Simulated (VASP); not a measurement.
Here is the system:

```yaml
crystal:
  lattice:
    - [0.00000, 3.17234, 3.17234]
    - [3.17234, 0.00000, 3.17234]
    - [3.17234, 3.17234, 0.00000]
  atoms:
    - { symbol: Mg, position: [0.25000, 0.25000, 0.25000] }
    - { symbol: Mg, position: [0.75000, 0.75000, 0.75000] }
    - { symbol: Si, position: [0.00000, 0.00000, 0.00000] }
```

The numbers are results of vdW-DF-cx, VASP's PBE PAW potentials (set 64) (plane waves; VASP), not measurements. Run with 520 eV cut-off, 6×6×6 Γ-centred mesh, Gaussian smearing of 0.050 eV, potentials Mg Si.

Question: Give the energy at these volumes per atom, relative to the lowest: 20.02, 20.66, 21.30, 21.94, 22.58 Å³.

Answer: 14.4, 3.3, 0.0, 3.3, 12.4 meV/atom. A third-order Birch-Murnaghan fit gives B0 = 55.8 GPa and B0′ = 4.0.

The compound is Mg2Si in the antifluorite structure. It was relaxed first.
